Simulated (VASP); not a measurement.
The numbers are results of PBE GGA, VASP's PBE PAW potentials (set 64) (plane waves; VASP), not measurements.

VASP ran on this input.

### INCAR
```
SYSTEM = FeH
PREC = Accurate
ENCUT = 400
EDIFF = 1E-6
NELM = 100
ALGO = Normal
LREAL = .FALSE.
LASPH = .TRUE.
ISMEAR = 1
SIGMA = 0.1
GGA = PE
LMAXMIX = 4
ISPIN = 2
LORBIT = 10
LWAVE = .FALSE.
LCHARG = .FALSE.
IBRION = 2
ISIF = 3
NSW = 60
EDIFFG = -0.01
```

File POSCAR:
```
FeH
1.0
  0.0000000000   1.8965700000   1.8965700000
  1.8965700000   0.0000000000   1.8965700000
  1.8965700000   1.8965700000   0.0000000000
Fe H
1 1
direct
  0.0000000000   0.0000000000   0.0000000000
  0.5000000000   0.5000000000   0.5000000000
```

**KPOINTS**
```
K-points
0
G
 15 15 15
0 0 0
```

POTCAR, in this order: Fe H (PBE.64 set). Program: vasp_std. The INCAR's line for the spin-polarised start is left out here.

What VASP printed:

File OSZICAR:
```
       N       E                     dE             d eps       ncg     rms          rms(c)
DAV:   1     0.157689947553E+02    0.15769E+02   -0.39153E+03  4480   0.945E+02
DAV:   2    -0.124411138218E+02   -0.28210E+02   -0.26563E+02  4340   0.140E+02
DAV:   3    -0.128347718066E+02   -0.39366E+00   -0.39214E+00  4700   0.232E+01
DAV:   4    -0.128369116236E+02   -0.21398E-02   -0.21395E-02  4839   0.162E+00
DAV:   5    -0.128369313028E+02   -0.19679E-04   -0.19679E-04  4739   0.142E-01    0.125E+01
DAV:   6    -0.118247951314E+02    0.10121E+01   -0.18764E+01  4606   0.675E+01    0.697E+00
DAV:   7    -0.116017638955E+02    0.22303E+00   -0.19503E+00  4630   0.221E+01    0.375E+00
DAV:   8    -0.115953481319E+02    0.64158E-02   -0.17773E-02  5344   0.123E+00    0.189E+00
DAV:   9    -0.115878886451E+02    0.74595E-02   -0.17885E-02  5495   0.115E+00    0.451E-01
DAV:  10    -0.115880966081E+02   -0.20796E-03   -0.15340E-03  4787   0.394E-01    0.127E-01
DAV:  11    -0.115881059903E+02   -0.93822E-05   -0.54759E-04  5411   0.323E-01    0.864E-02
DAV:  12    -0.115881180653E+02   -0.12075E-04   -0.31483E-05  4567   0.105E-01    0.250E-02
DAV:  13    -0.115881217548E+02   -0.36895E-05   -0.58620E-06  4556   0.193E-02    0.112E-02
DAV:  14    -0.115881224635E+02   -0.70874E-06   -0.69124E-07  2200   0.975E-03
   1 F= -.11588122E+02 E0= -.11587956E+02  d E =-.115881E+02  mag=     2.1723
       N       E                     dE             d eps       ncg     rms          rms(c)
DAV:   1    -0.116609623104E+02   -0.72841E-01   -0.15984E+00  4527   0.229E+01    0.239E+00
DAV:   2    -0.116048356222E+02    0.56127E-01   -0.78643E-01  4564   0.139E+01    0.188E+00
DAV:   3    -0.115952457445E+02    0.95899E-02   -0.66589E-02  4623   0.415E+00    0.722E-01
DAV:   4    -0.115945081331E+02    0.73761E-03   -0.47154E-04  4407   0.262E-01    0.178E-01
DAV:   5    -0.115938933710E+02    0.61476E-03   -0.88714E-04  5278   0.238E-01    0.291E-02
DAV:   6    -0.115938967539E+02   -0.33828E-05   -0.22148E-05  4567   0.716E-02    0.144E-02
DAV:   7    -0.115938975448E+02   -0.79096E-06   -0.41785E-06  4541   0.272E-02
   2 F= -.11593898E+02 E0= -.11593782E+02  d E =-.577508E-02  mag=     2.1110
```

**OUTCAR**
```
------------------------ aborting loop because EDIFF is reached ----------------------------------------
  FORCE on cell =-STRESS in cart. coord.  units (eV):
  Direction    XX          YY          ZZ          XY          YZ          ZX
  --------------------------------------------------------------------------------------
  Total        0.0149372      0.0149372      0.0149372      0.0000000      0.0000000      0.0000000
  in kB        1.8060049      1.8060049      1.8060049      0.0000000      0.0000000      0.0000000
  external PRESSURE =       1.8060049 kB  Pullay stress =       0.0000000 kB
  volume of cell :       13.25
      direct lattice vectors                 reciprocal lattice vectors
    -0.000000000  1.878209141  1.878209141    -0.266211035  0.266211035  0.266211035
     1.878209141  0.000000000  1.878209141     0.266211035 -0.266211035  0.266211035
     1.878209141  1.878209141 -0.000000000     0.266211035  0.266211035 -0.266211035
 POSITION                                       TOTAL-FORCE (eV/Angst)
 -----------------------------------------------------------------------------------
      1.87821      3.75642      1.87821         0.000000      0.000000     -0.000000
      1.87821      1.87821      1.87821        -0.000000      0.000000      0.000000
 -----------------------------------------------------------------------------------
    total drift:                               -0.000000      0.000000      0.000000
  FREE ENERGIE OF THE ION-ELECTRON SYSTEM (eV)
  ---------------------------------------------------
  free  energy   TOTEN  =       -11.5938975448 eV

  energy  without entropy=      -11.5935516254  energy(sigma->0) =      -11.59378224

 total charge

# of ion       s       p       d       tot
------------------------------------------
    1        0.395   0.542   6.378   7.315
    2        0.517   0.036   0.000   0.553
--------------------------------------------------
tot          0.912   0.578   6.378   7.868

 magnetization (x)

# of ion       s       p       d       tot
------------------------------------------
    1       -0.010  -0.024   2.177   2.143
    2       -0.022  -0.001   0.000  -0.023
--------------------------------------------------
tot         -0.032  -0.025   2.177   2.120

 reached required accuracy - stopping structural energy minimisation
```
(Selected blocks of OUTCAR.)

### CONTCAR
```
FeH
   1.00000000000000
    -0.0000000000000000    1.8782091405161434    1.8782091405161434
     1.8782091405161434    0.0000000000000000    1.8782091405161434
     1.8782091405161434    1.8782091405161434   -0.0000000000000000
  Fe              H
     1     1
Direct
     1.0000000000000000    0.0000000000000000    1.0000000000000000
     0.5000000000000000    0.5000000000000000    0.5000000000000000
```

Energy and stress use the plane-wave basis of the starting cell. The run has a spin-polarised start.

The structure comes from a computed database's FeH entry (Fm-3m); how it stands against other phases isn't given here. This run relaxes it. Symmetry was kept, so distortions that lower it aren't found.
